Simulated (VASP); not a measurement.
VASP runs on TiTe₂ (space group P-3m1) share one base input (PBE GGA, plane waves, VASP's PBE PAW potentials (set 64)) and change the settings named in each case.

### INCAR
```
SYSTEM = TiTe2
LWAVE = .False.
ISMEAR = -1
PREC = Accurate
LCHARG = .False.
LMAXMIX = 4   ! l cut-off of mixed one-centre charges
SIGMA = 0.1
ENCUT = 300   ! plane-wave cut-off (eV)
LREAL = .False.   ! projection in real space or not
ISIF = 2
EDIFF = 1E-6   ! SCF stop (eV)
LASPH = .True.
ALGO = Normal
GGA = PE   ! PBE
NELM = 100   ! most electronic steps
```

### KPOINTS
```
Automatic mesh
0
Gamma
  8 8 4
```

### POSCAR
```
TiTe2
1
    3.8788960000     0.0000000000     0.0000000000
   -1.9394480000     3.3592230000     0.0000000000
    0.0000000000     0.0000000000     6.8143210000
Ti Te
1 2
Direct
  0.0000000000   0.0000000000   0.0000000000
  0.6666670000   0.3333330000   0.7498300000
  0.3333330000   0.6666670000   0.2501700000
```

POTCAR, in this order: Ti_sv Te (PBE.64 set). Program: vasp_std.

```csv
change,E(σ→0) (eV/atom),pressure (GPa),largest force (eV/Å),−TS (eV)
base run,-5.3944,-2.26,0.161,-0.0468
GGA = PS,-5.7888,(withheld),(withheld),(withheld)
"GGA_COMPAT = .FALSE., LNONCOLLINEAR = .TRUE., LSORBIT = .TRUE., MAGMOM = 0.0 0.0 0.0 0.0 0.0 0.0 0.0 0.0 0.0, program vasp_ncl",-5.4676,(withheld),(withheld),(withheld)
KPOINTS 3×3×2 Γ-centred mesh,-5.3294,-2.05,0.164,-0.1031
```

Q: Complete the blanks.

A: 
- GGA_COMPAT = .FALSE., LNONCOLLINEAR = .TRUE., LSORBIT = .TRUE., MAGMOM = 0.0 0.0 0.0 0.0 0.0 0.0 0.0 0.0 0.0, program vasp_ncl, pressure (GPa): -2.20
- GGA_COMPAT = .FALSE., LNONCOLLINEAR = .TRUE., LSORBIT = .TRUE., MAGMOM = 0.0 0.0 0.0 0.0 0.0 0.0 0.0 0.0 0.0, program vasp_ncl, largest force (eV/Å): 0.145
- GGA_COMPAT = .FALSE., LNONCOLLINEAR = .TRUE., LSORBIT = .TRUE., MAGMOM = 0.0 0.0 0.0 0.0 0.0 0.0 0.0 0.0 0.0, program vasp_ncl, −TS (eV): -0.0492
- GGA = PS, pressure (GPa): -4.91
- GGA = PS, largest force (eV/Å): 0.322
- GGA = PS, −TS (eV): -0.0477

Energies of different potentials or functionals have different zeros.  Unless said otherwise, spin-orbit coupling is left out, though it shifts the bands of the heavy elements here. At 300 eV the pressure can carry a Pulay error.

Left out are runs that ran out of time, are held back, or changed the cell or the kind of run, fixed moments of cells without a moment, rows past the twelfth, gaps on odd meshes, pressures of charged cells and columns that move by less than the noise.

The structure comes from a computed database's TiTe2 entry; how it stands against other phases isn't given here. The cell was not relaxed at this level, forces remain on its atoms, its lattice was scaled by up to 2.5 %.
